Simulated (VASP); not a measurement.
Consider the following.

```xyz
4
Lattice="1.9116 -3.3109 0.0000 1.9116 3.3109 0.0000 0.0000 0.0000 6.2690" Properties=species:S:1:pos:R:3 pbc="T T T"
Zn     1.9116    -1.1037     3.1359
Zn     1.9116     1.1037     0.0014
S      1.9116    -1.1037     5.4839
S      1.9116     1.1037     2.3494
```

Computed with rev-vdW-DF2, VASP's PBE PAW potentials (set 64) (plane waves; VASP). Numerical set-up: 520 eV cut-off, 8×8×4 Γ-centred mesh, tetrahedra with Blöchl corrections, potentials Zn S.

The cores are frozen, which limits the accuracy of field gradients.

**Question.** Give the principal components of the electric field gradient (V/Å²) and the asymmetry η at each nucleus.

**Answer.** 
```csv
atom,Vxx,Vyy,Vzz,η
Zn1,-0.3,-0.3,0.6,0.02
Zn2,-0.3,-0.3,0.6,0.02
S3,-1.2,-1.2,2.5,0.00
S4,-1.2,-1.2,2.5,0.00
```

The compound is ZnS in the wurtzite structure, the high-temperature form. It was relaxed first. Every atom lies on a threefold axis, so η is exactly zero by symmetry; the 0.02 at Zn is numerical noise.
